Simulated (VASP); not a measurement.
# NbCd4Si3P8 (a cell with a defect) in VASP: notebook, part 3 of 3

VASP 6.6.1.

### 5 Single point, PBEsol

Contents of INCAR:

```
  ALGO = Normal
  EDIFF = 1E-6
  ENCUT = 520
  GGA = PS
  ISIF = 2
  ISMEAR = -1
  LASPH = True
  LCHARG = True
  LELF = True
  LREAL = Auto
  LVHAR = True
  LWAVE = False
  NBANDS = 70
  NELECT = 110.0
  NELM = 100
  PREC = Accurate
  SIGMA = 0.05
```

Contents of KPOINTS:

```
Automatic mesh
0
Gamma
  2 2 2
  0.5 0.5 0.5
```

Contents of POSCAR:

```
NbCd4Si3P8
1.0
    5.6447280000     -0.0000310000     -0.0000140000
   -0.0000310000      5.6447280000     -0.0000140000
   -0.0000250000     -0.0000250000     10.5006290000
Cd Si Nb P
4 3 1 8
Direct
    0.0032950000      0.9950640000      0.9998600000
    0.9994530000      0.4989260000      0.2504560000
    0.4979680000      0.0085670000      0.7533400000
    0.4966080000      0.4969430000      0.4981510000
    0.9970570000      0.9981560000      0.5029560000
    0.4992830000      0.5050020000      0.9982920000
    0.0017830000      0.4995770000      0.7509490000
    0.4942780000      0.0023890000      0.2498130000
    0.2930270000      0.2528220000      0.1248590000
    0.2049280000      0.2506800000      0.6235570000
    0.7068770000      0.7480330000      0.1225890000
    0.7519870000      0.1988120000      0.3724900000
    0.2556300000      0.7880860000      0.3761470000
    0.2591950000      0.7041760000      0.8762830000
    0.7907480000      0.7505390000      0.6245090000
    0.7494650000      0.2909670000      0.8771100000
```

Potentials or basis: VASP PAW PBE potentials, release 64 (Cd, Si, Nb_sv, P).

Command:

```bash
> cat potpaw_PBE.64/Cd/POTCAR potpaw_PBE.64/Si/POTCAR potpaw_PBE.64/Nb_sv/POTCAR potpaw_PBE.64/P/POTCAR > POTCAR
> mpirun -np 1 vasp_std > vasp.out
```

OUTCAR:

```text
EDIFF = 1E-6
   ENCUT = 520
   GGA = PS
   ISIF = 2
   ISMEAR = -1
   LASPH = True
   LREAL = Auto
   NELECT = 110.0
   NELM = 100
   PREC = Accurate

 ion  position               nearest neighbor table
   1  0.003  0.995  1.000-  11 2.53  14 2.54  16 2.55   9 2.55
   2  0.999  0.499  0.250-   9 2.53  12 2.54  13 2.55  11 2.55
   3  0.498  0.009  0.753-  16 2.50  14 2.54  10 2.54  15 2.59
   4  0.497  0.497  0.498-  13 2.49  10 2.53  15 2.56  12 2.58
   5  0.997  0.998  0.503-  15 2.22  10 2.24  12 2.25  13 2.30
   6  0.499  0.505  0.998-  14 2.18  11 2.23  16 2.25   9 2.27
[... 8 lines left out ...]
  15  0.791  0.751  0.625-   5 2.22   7 2.28   4 2.56   3 2.59
  16  0.749  0.291  0.877-   6 2.25   7 2.27   3 2.50   1 2.55

  LATTYP: Found a base centered orthorhombic cell.
 ALAT       =     7.9828070529
 B/A-ratio  =     1.0000109838
 C/A-ratio  =     1.3154055873

  Lattice vectors:

 A1 = (  -5.6447280000,   0.0000310000,   0.0000140000)
 A2 = (   0.0000310000,  -5.6447280000,   0.0000140000)
 A3 = (  -0.0000250000,  -0.0000250000,  10.5006290000)

Analysis of symmetry for initial positions (statically):
=====================================================================
 Subroutine PRICEL returns:
 Original cell was already a primitive cell.

 Routine SETGRP: Setting up the symmetry group for a
 base centered orthorhombic supercell.

 Subroutine GETGRP returns: Found  1 space group operations
 (whereof  1 operations were pure point group operations)
 out of a pool of  8 trial point group operations.

The static configuration has the point symmetry C_1 .

Analysis of symmetry for dynamics (positions and initial velocities):
=====================================================================
 Subroutine PRICEL returns:
 Original cell was already a primitive cell.

 Routine SETGRP: Setting up the symmetry group for a
 base centered orthorhombic supercell.

 Subroutine GETGRP returns: Found  1 space group operations
 (whereof  1 operations were pure point group operations)
 out of a pool of  8 trial point group operations.

The dynamic configuration has the point symmetry C_1 .

 Subroutine INISYM returns: Found  1 space group operations
 (whereof  1 operations are pure point group operations),
 and found     1 'primitive' translations

----------------------------------------------------------------------------------------

                                     Primitive cell

  volume of cell :     334.5811

  direct lattice vectors                    reciprocal lattice vectors
     5.644728000 -0.000031000 -0.000014000     0.177156455  0.000000973  0.000000422
    -0.000031000  5.644728000 -0.000014000     0.000000973  0.177156455  0.000000422
    -0.000025000 -0.000025000 10.500629000     0.000000236  0.000000236  0.095232390

  length of vectors
     5.644728000  5.644728000 10.500629000     0.177156455  0.177156455  0.095232390

  position of ions in fractional coordinates (direct lattice)
[... 55 lines left out ...]
     0.500000000  0.500000000  0.500000000

 Subroutine IBZKPT returns following result:
 ===========================================

 Found      4 irreducible k-points:

 Following reciprocal coordinates:
            Coordinates               Weight
  0.250000  0.250000  0.250000      2.000000
 -0.250000 -0.250000  0.250000      2.000000
 -0.250000  0.250000  0.250000      2.000000
  0.250000 -0.250000  0.250000      2.000000
   k-points           NKPTS =      4   k-points in BZ     NKDIM =      4   number of bands    NBANDS=     70
   number of dos      NEDOS =    301   number of ions     NIONS =     16
   total plane-waves  NPLWV = 141120
   dimension x,y,z NGX =    42 NGY =   42 NGZ =   80
   dimension x,y,z NGXF=    84 NGYF=   84 NGZF=  160
   ions per type =               4   3   1   8
   NGX,Y,Z   is equivalent  to a cutoff of  12.37, 12.37, 12.67 a.u.
   NGXF,Y,Z  is equivalent  to a cutoff of  24.74, 24.74, 25.33 a.u.
 SYSTEM =  unknown system
   PREC   = accura    normal or accurate (medium, high low for compatibility)
   ISTART =      0    job   : 0-new  1-cont  2-samecut
   ICHARG =      2    charge: 1-file 2-atom 10-const
   ISPIN  =      1    spin polarized calculation?
   LNONCOLLINEAR =      F non collinear calculations
   LSORBIT =      F    spin-orbit coupling
   LASPH  =      T    aspherical Exc in radial PAW
   ENCUT  =  520.0 eV  38.22 Ry    6.18 a.u.  10.50 10.50 19.52*2*pi/ulx,y,z
   NELM   =    100;   NELMIN=  2; NELMDL= -5     # of ELM steps
   EDIFF  = 0.1E-05   stopping-criterion for ELM
   LREAL  =      T    real-space projection
   EDIFFG = 0.1E-04   stopping-criterion for IOM
   NSW    =      0    number of steps for IOM
   IBRION =     -1    ionic relax: 0-MD 1-quasi-New 2-CG
   NFREE  =      0    steps in history (QN), initial steepest desc. (CG)
   ISIF   =      2    stress and relaxation
   ISYM   =      2    0-nonsym 1-usesym 2-fastsym
   POTIM  = 0.5000    time-step for ionic-motion
   TEBEG  =    0.0;   TEEND  =   0.0 temperature during run
   PSTRESS=    0.0 pullay stress
   NELECT =     110.0000    total number of electrons
   NUPDOWN=      -1.0000    fix difference up-down
   EMIN   =  10.00;   EMAX   =-10.00  energy-range for DOS
   EFERMI =   0.00;   METHOD = LEGACY
   ISMEAR =    -1;   SIGMA  =   0.05  broadening in eV -4-tet -1-fermi 0-gaus
   EFERMI_NEDOS =   21; number of points for ismear=-14 and -15
   IALGO  =     38    algorithm
   IMIX   =      4    mixing-type and parameters
     AMIX     =   0.40;   BMIX     =  1.00
     AMIX_MAG =   1.60;   BMIX_MAG =  1.00
  volume/ion in A,a.u.               =      20.91       141.12
  Fermi-wavevector in a.u.,A,eV,Ry     =   1.129896  2.135195 17.370092  1.276666
  Thomas-Fermi vector in A             =   2.266591
   LORBIT       =      0    0 simple, 1 ext, 2 COOP (PROOUT), +10 PAW based schemes
   GGA     = PS    functional components
   LHFCALC =     F    Hartree Fock is set to
   AEXX    =    0.0000 exact exchange contribution
   IVDW    =     0    specifies the selected vdW correction
   LEPSILON=     F    determine dielectric tensor
   LRPA    =     F    only Hartree local field effects (RPA)
 non-spin polarized calculation
  energy-cutoff  :      520.00
  volume of cell :      334.58
 maximum number of plane-waves:      9016
 NGX is ok and might be reduce to    42
   NGX = 21   NGY = 21   NGZ = 39

 number of electron     110.0000002 magnetization

 Free energy of the ion-electron system (eV)
  ---------------------------------------------------
  ext. energy  EPLUGINS =         0.00000000
  ---------------------------------------------------
  free energy    TOTEN  =       -92.92882868 eV

  energy without entropy =      -92.82392824  energy(sigma->0) =      -92.87637846

 E-fermi :   3.7100     XC(G=0):  -9.8320

 val. band max:        3.6580999572   @ k =  -0.2500  -0.2500   0.2500
 cond. band min:       3.7596268297   @ k =  -0.2500  -0.2500   0.2500
 fundamental gap:      0.1015268725
 Fermi energy:         3.7100498755

 k-point     1 :       0.2500    0.2500    0.2500
  band No.  band energies     occupation
      1     -50.3528      2.00000
      2     -26.6366      2.00000
      3     -26.6235      2.00000
      4     -26.5651      2.00000
      5      -7.9750      2.00000
      6      -7.5291      2.00000
[... 269 lines left out ...]
     66       7.8386      0.00000
     67       7.9723      0.00000
 [bands above 67 left out]

------------------------ aborting loop because EDIFF is reached ----------------------------------------

  FORCE on cell =-STRESS in cart. coord.  units (eV):
  Direction    XX          YY          ZZ          XY          YZ          ZX
  --------------------------------------------------------------------------------------
  -------------------------------------------------------------------------------------
  Total      -18.2465940    -18.0906382    -19.1747644      0.8268190     -1.8381131      1.7156508
  in kB      -87.3757742    -86.6289630    -91.8204181      3.9593114     -8.8020018      8.2155779
  external PRESSURE =     -88.6083851 kB  Pullay stress =       0.0000000 kB

 VOLUME and BASIS-vectors are now :
 -----------------------------------------------------------------------------
  energy-cutoff  :      520.00
  volume of cell :      334.58
      direct lattice vectors                 reciprocal lattice vectors
     5.644728000 -0.000031000 -0.000014000     0.177156455  0.000000973  0.000000422
    -0.000031000  5.644728000 -0.000014000     0.000000973  0.177156455  0.000000422
    -0.000025000 -0.000025000 10.500629000     0.000000236  0.000000236  0.095232390

 POSITION                                       TOTAL-FORCE (eV/Angst)
 -----------------------------------------------------------------------------------
      0.01854      5.61684     10.49914         0.037113      0.061106     -0.154686
      5.64162      2.81626      2.62992        -0.083500      0.058488     -0.008862
      2.81087      0.04832      7.91054         0.036214     -0.185367     -0.165217
      2.80319      2.80508      5.23088         0.288268     -0.144802      0.255193
      5.62807      5.63428      5.28133         0.312284     -0.143511     -0.096405
      2.81828      2.85056     10.48268         0.377607     -0.632944      0.123853
[... 8 lines left out ...]
      4.46352      4.23655      6.55772        -0.288142     -0.229896      0.272511
      4.23050      1.64238      9.21019         0.173267      0.056848     -0.058448
 -----------------------------------------------------------------------------------
    total drift:                               -0.000127      0.004184     -0.007063

  FREE ENERGIE OF THE ION-ELECTRON SYSTEM (eV)
  ---------------------------------------------------
  free  energy   TOTEN  =       -92.9288286819 eV

  energy  without entropy=      -92.8239282374  energy(sigma->0) =      -92.87637846
```

It took 4.3 min on 1 thread of Intel Xeon 8259CL, shared host; peak memory 0.39 GiB.

Results:

- Free energy: -92.9288 eV
- Largest force: 2.496 eV/Å

Forces on the atoms (eV/Å):
```
Cd   0.037  0.061 -0.155
Cd  -0.084  0.058 -0.009
Cd   0.036 -0.185 -0.165
Cd   0.288 -0.145  0.255
Si   0.312 -0.144 -0.096
Si   0.378 -0.633  0.124
Si  -0.138  0.074  0.096
Nb   0.358 -0.657 -0.571
P   -1.085  1.731 -1.356
P    0.168 -0.016  0.091
P    0.798 -0.935 -0.459
P    1.662  1.228  1.301
P   -1.973 -0.749  1.334
P   -0.644  0.485 -0.603
P   -0.288 -0.230  0.273
P    0.173  0.057 -0.058
```

Levels at points of the mesh, in eV from the Fermi level:
```
           k point  band 51  band 52  band 53  band 54  band 55  band 56  band 57  band 58  band 59  band 60
(0.25, 0.25, 0.25)    -0.84    -0.69    -0.55    -0.33    -0.06     0.07     1.22     1.63     2.32     2.54
```

Caveat: the k points lie up to 0.56 Å⁻¹ apart; the cell carries a net charge on a neutralising background, which shifts energy and pressure; the cell is charged against a uniform background, so pressure and absolute levels hang on convention; the PAW data sets were made with another functional, which shifts forces and pressure a little.
